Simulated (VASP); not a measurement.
Computed with PBE GGA, VASP's PBE PAW potentials (set 64) (plane waves; VASP).

A VASP calculation is set up with these files.

### POSCAR
```
ZrN
2.2978450
  0.0000000000   0.9999999025   0.9999999025
  0.9999999025   0.0000000000   0.9999999025
  0.9999999025   0.9999999025   0.0000000000
Zr N
1 1
Cart
 -0.0000000000  -0.0000000000  -0.0870380727
  0.9999999025   0.9999999025   0.9999999025
```

**KPOINTS**
```
Automatic
0
gamma
12 12 12
0 0 0
```

INCAR:
```
SYSTEM  =  ZrN
PREC  =  Accurate; ENCUT  =  600; LREAL  =  .FALSE.
LASPH  =  .TRUE.
EDIFF  =  1E-7; NELM  =  100; ALGO  =  Normal
LMAXMIX  =  4
ISMEAR  =  1; SIGMA  =  0.1
GGA  =  PE
ISIF  =  2
LWAVE  =  .FALSE.; LCHARG  =  .FALSE.
```

POTCAR, in this order: Zr_sv N (PBE.64 set). Program: vasp_std.

What will the output report for the number of irreducible k-points (NKPTS), number of bands (NBANDS), largest plane-wave count, number of space-group operations, FFT grid (NGX, NGY, NGZ)?

The number of irreducible k-points (NKPTS) is 163 and the number of bands (NBANDS) is 12. The largest plane-wave count is 869 and the number of space-group operations comes out as 8. The FFT grid (NGX, NGY, NGZ) is 28 × 28 × 28.

The compound is ZrN in the rock salt structure. This cell was strained or had an atom moved on purpose. The electron count is odd and the run is not spin-polarised, which forces a metal.
